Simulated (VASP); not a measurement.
Wanted: the native input for a VASP 6.6.1 run.

```yaml
Task: single point
Functional: r2SCAN
Potentials_or_basis: VASP PAW PBE potentials, release 64 (Zr_sv, Zn, As)
Cutoff: 520 eV
k_mesh: 6 × 6 × 6
Occupations: gaussian, width 0.1 eV
Spin: no spin polarisation
Dipole_correction: no
Further_INCAR_settings: ALGO = Normal; EDIFF = 1e-06; NBANDS = 31
```

Crystal: Zr2ZnAs2.

```xyz
5
Lattice="4.7429 0.0000 0.0000 -2.3715 4.1075 0.0000 0.0000 0.0000 5.4170" Properties=species:S:1:pos:R:3 pbc="T T T"
Zr    0.0000    2.7383    4.1079
Zr    2.3715    1.3692    1.3092
Zn    0.0000    0.0000    0.0000
As    0.0000    2.7383    1.4202
As    2.3715    1.3692    3.9968
```

The cell was built by a generator and needn't be a form met in nature.

The input as run:

POSCAR

```
Zr2ZnAs2
1.0
    4.7429349665      0.0000000000      0.0000000000
   -2.3714674832      4.1075021695      0.0000000000
    0.0000000000      0.0000000000      5.4170218154
Zr Zn As
2 1 2
Direct
    0.3333333333      0.6666666667      0.7583228800
    0.6666666667      0.3333333333      0.2416771200
    0.0000000000      0.0000000000      0.0000000000
    0.3333333333      0.6666666667      0.2621734055
    0.6666666667      0.3333333333      0.7378265945
```

INCAR.step1

```
SYSTEM = Zr2ZnAs2
PREC = Accurate ; ENCUT = 520
ISMEAR = 0 ; SIGMA = 0.1
LREAL = .FALSE. ; LASPH = .TRUE.
NELM = 100 ; NBANDS = 31
GGA = PE ; ALGO = Normal
EDIFF = 1E-4 ; LWAVE = .TRUE.
LCHARG = .FALSE.
```

INCAR.step2

```
SYSTEM = Zr2ZnAs2
PREC = Accurate ; ENCUT = 520
EDIFF = 1E-6 ; ISMEAR = 0
SIGMA = 0.1 ; LREAL = .FALSE.
LASPH = .TRUE. ; NELM = 100
ALGO = Normal ; ISIF = 2
LWAVE = .FALSE. ; LCHARG = .FALSE.
METAGGA = R2SCAN ; LMIXTAU = .TRUE.
NBANDS = 31 ; ISTART = 1
```

KPOINTS

```
Automatic mesh
0
G
  6 6 6
  0 0 0
```

Potentials or basis: VASP PAW PBE potentials, release 64 (Zr_sv, Zn, As).

Launch:

```sh
$ cat potpaw_PBE.64/Zr_sv/POTCAR potpaw_PBE.64/Zn/POTCAR potpaw_PBE.64/As/POTCAR > POTCAR
$ cp INCAR.step1 INCAR
$ mpirun -np 1 vasp_std > vasp.out
$ cp INCAR.step2 INCAR
$ mpirun -np 1 vasp_std > vasp.out
```

Results of the run:

| Property | Result |
| --- | --- |
| Pressure | -1.0 GPa |
| Largest force | 0.024 eV/Å |
| Band gap on the k mesh | none (metal or under the smearing width) |

Caveat: the PAW data sets were made with another functional, which shifts forces and pressure a little.

It took 4.3 min on 1 thread of Intel(R) Xeon(R) Platinum 8488C (Sapphire Rapids), on a shared host, peak memory 0.3 GiB.
